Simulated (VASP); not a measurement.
# Mg3PbO (Pm-3m) in VASP: relaxation of cell and atoms with PBEsol

Aim: the relaxation of cell and atoms of Mg3PbO with PBEsol.

Program: VASP 6.6.1. These are calculated values, not measurements. Logs are shortened: lines on timing, memory, paths and dates and some standing lists are left out, and cuts for length are marked.

## 1. The cell of the first run

The structure is cubic, space group Pm-3m (No. 221). Conventional cell: a = 4.690 Å, b = 4.690 Å, c = 4.690 Å, α = 90.00°, β = 90.00°, γ = 90.00°. Within 4.4 Å of Pb (site symmetry m-3m) lie 12 Mg at 3.32 Å and 8 O at 4.06 Å. Within 3.1 Å of O (site symmetry m-3m) lie 6 Mg at 2.35 Å. Mg (site symmetry 4/mmm) has 2 O at 2.35 Å within 3.1 Å.

## 2. Relaxation of cell and atoms, PBEsol

File INCAR:

```
SYSTEM = Mg3PbO
  PREC = Accurate
  ENCUT = 600
  EDIFF = 1E-6
  ISMEAR = -1
  SIGMA = 0.05
  LREAL = .False.
  LASPH = .True.
  NELM = 80
  ALGO = Normal
  ISIF = 3
  LWAVE = .False.
  LCHARG = .False.
  GGA = PS
  IBRION = 2
  NSW = 60
  EDIFFG = -0.02
```

File KPOINTS:

```
Automatic mesh
0
Gamma
  5 5 5
  0 0 0
```

File POSCAR:

```
Mg3PbO
1.0
    4.6900000000      0.0000000000      0.0000000000
    0.0000000000      4.6900000000      0.0000000000
    0.0000000000      0.0000000000      4.6900000000
Pb O Mg
1 1 3
Direct
    0.0000000000      0.0000000000      0.0000000000
    0.5000000000      0.5000000000      0.5000000000
    0.5000000000      0.5000000000      0.0000000000
    0.0000000000      0.5000000000      0.5000000000
    0.5000000000      0.0000000000      0.5000000000
```

Potentials or basis: VASP PAW PBE potentials, release 64 (Pb_d, O, Mg).

On the command line:

```console
> cat potpaw_PBE.64/Pb_d/POTCAR potpaw_PBE.64/O/POTCAR potpaw_PBE.64/Mg/POTCAR > POTCAR
> mpirun -np 1 vasp_std > vasp.out
```

OUTCAR:

```text
SYSTEM = Mg3PbO
   PREC = Accurate
   ENCUT = 600
   EDIFF = 1E-6
   ISMEAR = -1
   LREAL = .False.
   LASPH = .True.
   NELM = 80
   ISIF = 3
   GGA = PS
   IBRION = 2
   NSW = 60
   EDIFFG = -0.02

 ion  position               nearest neighbor table
   1  0.000  0.000  0.000-   3 3.32   4 3.32   5 3.32   4 3.32   5 3.32   3 3.32   4 3.32   4 3.32
                             3 3.32   5 3.32   5 3.32   3 3.32
   2  0.500  0.500  0.500-   3 2.35   4 2.35   5 2.35   3 2.35   5 2.35   4 2.35
   3  0.500  0.500  0.000-   2 2.35   2 2.35   4 3.32   5 3.32   1 3.32   4 3.32   5 3.32   1 3.32
                             5 3.32   5 3.32   1 3.32   4 3.32   4 3.32   1 3.32
   4  0.000  0.500  0.500-   2 2.35   2 2.35   3 3.32   5 3.32   1 3.32   3 3.32   1 3.32   5 3.32
                             1 3.32   1 3.32   3 3.32   5 3.32   3 3.32   5 3.32
   5  0.500  0.000  0.500-   2 2.35   2 2.35   3 3.32   4 3.32   1 3.32   3 3.32   1 3.32   3 3.32
                             4 3.32   3 3.32   1 3.32   4 3.32   1 3.32   4 3.32

  LATTYP: Found a simple cubic cell.
 ALAT       =     4.6900000000

  Lattice vectors:

 A1 = (   4.6900000000,   0.0000000000,   0.0000000000)
 A2 = (   0.0000000000,   4.6900000000,   0.0000000000)
 A3 = (   0.0000000000,   0.0000000000,   4.6900000000)

Analysis of symmetry for initial positions (statically):
=====================================================================
 Subroutine PRICEL returns:
 Original cell was already a primitive cell.

 Routine SETGRP: Setting up the symmetry group for a
 simple cubic supercell.

 Subroutine GETGRP returns: Found 48 space group operations
 (whereof 48 operations were pure point group operations)
 out of a pool of 48 trial point group operations.

The static configuration has the point symmetry O_h .

Analysis of symmetry for dynamics (positions and initial velocities):
=====================================================================
 Subroutine PRICEL returns:
 Original cell was already a primitive cell.

 Routine SETGRP: Setting up the symmetry group for a
 simple cubic supercell.

 Subroutine GETGRP returns: Found 48 space group operations
 (whereof 48 operations were pure point group operations)
 out of a pool of 48 trial point group operations.

The dynamic configuration has the point symmetry O_h .

 Subroutine INISYM returns: Found 48 space group operations
 (whereof 48 operations are pure point group operations),
 and found     1 'primitive' translations

----------------------------------------------------------------------------------------

                                     Primitive cell

  volume of cell :     103.1617

  direct lattice vectors                    reciprocal lattice vectors
     4.690000000  0.000000000  0.000000000     0.213219616  0.000000000  0.000000000
     0.000000000  4.690000000  0.000000000     0.000000000  0.213219616  0.000000000
     0.000000000  0.000000000  4.690000000     0.000000000  0.000000000  0.213219616

  length of vectors
     4.690000000  4.690000000  4.690000000     0.213219616  0.213219616  0.213219616

  position of ions in fractional coordinates (direct lattice)
     0.000000000  0.000000000  0.000000000
     0.500000000  0.500000000  0.500000000
     0.500000000  0.500000000  0.000000000
     0.000000000  0.500000000  0.500000000
     0.500000000  0.000000000  0.500000000

  ion indices of the primitive-cell ions
   primitive index   ion index
                 1           1
                 2           2
                 3           3
                 4           4
                 5           5

----------------------------------------------------------------------------------------

 KPOINTS: Automatic mesh

Automatic generation of k-mesh.
 Grid dimensions read from file:
 generate k-points for:    5    5    5

 Generating k-lattice:

  Cartesian coordinates                     Fractional coordinates (reciprocal lattice)
     0.042643923  0.000000000  0.000000000     0.200000000  0.000000000  0.000000000
     0.000000000  0.042643923  0.000000000     0.000000000  0.200000000  0.000000000
     0.000000000  0.000000000  0.042643923     0.000000000  0.000000000  0.200000000

  Length of vectors
     0.042643923  0.042643923  0.042643923

  Shift w.r.t. Gamma in fractional coordinates (k-lattice)
     0.000000000  0.000000000  0.000000000

 Subroutine IBZKPT returns following result:
 ===========================================

 Found     10 irreducible k-points:

 Following reciprocal coordinates:
            Coordinates               Weight
  0.000000  0.000000  0.000000      1.000000
  0.200000  0.000000  0.000000      6.000000
  0.400000  0.000000  0.000000      6.000000
  0.200000  0.200000  0.000000     12.000000
  0.400000  0.200000  0.000000     24.000000
  0.400000  0.400000  0.000000     12.000000
  0.200000  0.200000  0.200000      8.000000
  0.400000  0.200000  0.200000     24.000000
  0.400000  0.400000  0.200000     24.000000
  0.400000  0.400000  0.400000      8.000000
   k-points           NKPTS =     10   k-points in BZ     NKDIM =     10   number of bands    NBANDS=     17
   number of dos      NEDOS =    301   number of ions     NIONS =      5
   total plane-waves  NPLWV =  64000
   dimension x,y,z NGX =    40 NGY =   40 NGZ =   40
   dimension x,y,z NGXF=    80 NGYF=   80 NGZF=   80
   ions per type =               1   1   3
   NGX,Y,Z   is equivalent  to a cutoff of  14.18, 14.18, 14.18 a.u.
   NGXF,Y,Z  is equivalent  to a cutoff of  28.36, 28.36, 28.36 a.u.
 SYSTEM =  Mg3PbO
   PREC   = accura    normal or accurate (medium, high low for compatibility)
   ISTART =      0    job   : 0-new  1-cont  2-samecut
   ICHARG =      2    charge: 1-file 2-atom 10-const
   ISPIN  =      1    spin polarized calculation?
   LNONCOLLINEAR =      F non collinear calculations
   LSORBIT =      F    spin-orbit coupling
   LASPH  =      T    aspherical Exc in radial PAW
   ENCUT  =  600.0 eV  44.10 Ry    6.64 a.u.   9.37  9.37  9.37*2*pi/ulx,y,z
   NELM   =     80;   NELMIN=  2; NELMDL= -5     # of ELM steps
   EDIFF  = 0.1E-05   stopping-criterion for ELM
   LREAL  =      F    real-space projection
   EDIFFG = -.2E-01   stopping-criterion for IOM
   NSW    =     60    number of steps for IOM
   IBRION =      2    ionic relax: 0-MD 1-quasi-New 2-CG
   NFREE  =      1    steps in history (QN), initial steepest desc. (CG)
   ISIF   =      3    stress and relaxation
   ISYM   =      2    0-nonsym 1-usesym 2-fastsym
   POTIM  = 0.5000    time-step for ionic-motion
   TEBEG  =    0.0;   TEEND  =   0.0 temperature during run
   PSTRESS=    0.0 pullay stress
   NELECT =      26.0000    total number of electrons
   NUPDOWN=      -1.0000    fix difference up-down
   EMIN   =  10.00;   EMAX   =-10.00  energy-range for DOS
   EFERMI =   0.00;   METHOD = LEGACY
   ISMEAR =    -1;   SIGMA  =   0.05  broadening in eV -4-tet -1-fermi 0-gaus
   EFERMI_NEDOS =   21; number of points for ismear=-14 and -15
   IALGO  =     38    algorithm
   IMIX   =      4    mixing-type and parameters
     AMIX     =   0.40;   BMIX     =  1.00
     AMIX_MAG =   1.60;   BMIX_MAG =  1.00
  volume/ion in A,a.u.               =      20.63       139.23
  Fermi-wavevector in a.u.,A,eV,Ry     =   1.034093  1.954153 14.549379  1.069349
  Thomas-Fermi vector in A             =   2.168372
   LORBIT       =      0    0 simple, 1 ext, 2 COOP (PROOUT), +10 PAW based schemes
   GGA     = PS    functional components
   LHFCALC =     F    Hartree Fock is set to
   AEXX    =    0.0000 exact exchange contribution
   IVDW    =     0    specifies the selected vdW correction
   LEPSILON=     F    determine dielectric tensor
   LRPA    =     F    only Hartree local field effects (RPA)
 conjugate gradient relaxation of ions
 non-spin polarized calculation
  energy-cutoff  :      600.00
  volume of cell :      103.16
 maximum number of plane-waves:      3470
 NGX is ok and might be reduce to    40
   NGX = 19   NGY = 19   NGZ = 19

--------------------------------------- Ionic step        1  -------------------------------------------

 number of electron      26.0000002 magnetization

 Free energy of the ion-electron system (eV)
  ---------------------------------------------------
  ext. energy  EPLUGINS =         0.00000000
  ---------------------------------------------------
  free energy    TOTEN  =       -18.71434464 eV

  energy without entropy =      -18.70390380  energy(sigma->0) =      -18.70912422

 E-fermi :   4.3599     XC(G=0):  -9.3471

 val. band max:        4.2290408272   @ k =   0.4000   0.2000   0.0000
 cond. band min:       4.5110855452   @ k =   0.4000   0.4000   0.2000
 fundamental gap:      0.2820447180
 Fermi energy:         4.3598755343

 k-point     1 :       0.0000    0.0000    0.0000
  band No.  band energies     occupation
      1     -14.1371      2.00000
      2     -11.9614      2.00000
      3     -11.9614      2.00000
      4     -11.9553      2.00000
      5     -11.9553      2.00000
      6     -11.9553      2.00000
[... 9 lines left out ...]
     16       4.9331      0.00002
     17      10.0721      0.00000

 k-point     2 :       0.2000    0.0000    0.0000
  band No.  band energies     occupation
      1     -14.1276      2.00000
      2     -11.9610      2.00000
      3     -11.9574      2.00000
      4     -11.9574      2.00000
      5     -11.9551      2.00000
      6     -11.9544      2.00000
[... 9 lines left out ...]
     16       7.0996      0.00000
     17       8.6806      0.00000
[... 219 lines left out ...]
 POSITION                                       TOTAL-FORCE (eV/Angst)
 -----------------------------------------------------------------------------------
      0.00000      0.00000      0.00000        -0.000000      0.000000      0.000000
      2.20998      2.20998      2.20998         0.000000     -0.000000      0.000000
      2.20998      2.20998     -0.00000        -0.000000     -0.000000      0.000000
      0.00000      2.20998      2.20998        -0.000000      0.000000      0.000000
      2.20998     -0.00000      2.20998        -0.000000      0.000000      0.000000
 -----------------------------------------------------------------------------------
    total drift:                               -0.000000      0.000000     -0.000000

  FREE ENERGIE OF THE ION-ELECTRON SYSTEM (eV)
  ---------------------------------------------------
  free  energy   TOTEN  =       -19.3561015351 eV

  energy  without entropy=      -19.3481130994  energy(sigma->0) =      -19.35210732

--------------------------------------- Ionic step        3  -------------------------------------------

 number of electron      26.0000003 magnetization

 Free energy of the ion-electron system (eV)
  ---------------------------------------------------
  ext. energy  EPLUGINS =         0.00000000
  ---------------------------------------------------
  free energy    TOTEN  =       -19.36835702 eV

  energy without entropy =      -19.35842059  energy(sigma->0) =      -19.36338881

 E-fermi :   6.2488     XC(G=0): -10.1681

 val. band max:        6.1792229042   @ k =   0.4000   0.4000   0.0000
 cond. band min:       6.3204184684   @ k =   0.4000   0.4000   0.0000
 fundamental gap:      0.1411955643
 Fermi energy:         6.2487885775

 k-point     1 :       0.0000    0.0000    0.0000
  band No.  band energies     occupation
      1     -13.4945      2.00000
      2     -10.4547      2.00000
      3     -10.4547      2.00000
      4     -10.4329      2.00000
      5     -10.4329      2.00000
      6     -10.4329      2.00000
[... 9 lines left out ...]
     16       6.7800      0.00005
     17      12.1640      0.00000

 k-point     2 :       0.2000    0.0000    0.0000
  band No.  band energies     occupation
      1     -13.4758      2.00000
      2     -10.4534      2.00000
      3     -10.4395      2.00000
      4     -10.4376      2.00000
      5     -10.4376      2.00000
      6     -10.4324      2.00000
[... 9 lines left out ...]
     16       9.4897      0.00000
     17      10.7978      0.00000
[... 171 lines left out ...]
 VOLUME and BASIS-vectors are now :
 -----------------------------------------------------------------------------
  energy-cutoff  :      600.00
  volume of cell :       84.22
      direct lattice vectors                 reciprocal lattice vectors
     4.383278738 -0.000000000  0.000000000     0.228139724 -0.000000000  0.000000000
     0.000000000  4.383278738 -0.000000000     0.000000000  0.228139724  0.000000000
    -0.000000000 -0.000000000  4.383278738     0.000000000  0.000000000  0.228139724

 POSITION                                       TOTAL-FORCE (eV/Angst)
 -----------------------------------------------------------------------------------
      0.00000      0.00000      0.00000        -0.000000      0.000000      0.000000
      2.19164      2.19164      2.19164         0.000000      0.000000      0.000000
      2.19164      2.19164     -0.00000        -0.000000     -0.000000      0.000000
      0.00000      2.19164      2.19164        -0.000000      0.000000      0.000000
      2.19164     -0.00000      2.19164        -0.000000      0.000000      0.000000
 -----------------------------------------------------------------------------------
    total drift:                                0.000000      0.000000     -0.000000

  FREE ENERGIE OF THE ION-ELECTRON SYSTEM (eV)
  ---------------------------------------------------
  free  energy   TOTEN  =       -19.3683570206 eV

  energy  without entropy=      -19.3584205912  energy(sigma->0) =      -19.36338881

 reached required accuracy - stopping structural energy minimisation
```

Wall time 82 s (1 thread of Intel Xeon 8259CL, shared host); peak memory 0.27 GiB.

Results:

- Free energy: -19.3684 eV
- Relaxed volume: 16.84 Å³/atom
- Relaxed cell: a = 4.383 Å, b = 4.383 Å, c = 4.383 Å, α = 90.00°, β = 90.00°, γ = 90.00°
- Space group after relaxing (to 0.1 Å): Pm-3m (No. 221)
- Energy gained by relaxing: 130.8 meV/atom
- Ionic steps: 3
- Pressure after relaxing: -0.1 GPa
- Band gap on the k mesh: 0.14 eV

Step by step:
| step | energy change (eV) | largest force (eV/Å) | pressure (GPa) | volume (Å³) |
| --- | --- | --- | --- | --- |
| 1 | 0.0000 | 0.0000 | -9.27 | 103.16 |
| 2 | -0.6418 | 0.0000 | -1.73 | 86.35 |
| 3 | -0.6540 | 0.0000 | -0.07 | 84.22 |

Final structure:
```yaml
crystal:
  lattice:
    - [4.38328, 0.00000, 0.00000]
    - [0.00000, 4.38328, 0.00000]
    - [0.00000, 0.00000, 4.38328]
  atoms:
    - { symbol: Pb, position: [0.00000, 0.00000, 0.00000] }
    - { symbol: O, position: [0.50000, 0.50000, 0.50000] }
    - { symbol: Mg, position: [0.50000, 0.50000, 0.00000] }
    - { symbol: Mg, position: [0.00000, 0.50000, 0.50000] }
    - { symbol: Mg, position: [0.50000, 0.00000, 0.50000] }
```

Caveat: the volume moved by over 15 % at a fixed basis, so the end points are rough; the PAW data sets were made with another functional, which shifts forces and pressure a little; spin-orbit coupling is left out, which moves the levels of the heavy elements; an odd mesh through Γ misses points on the zone boundary, where band edges can lie.
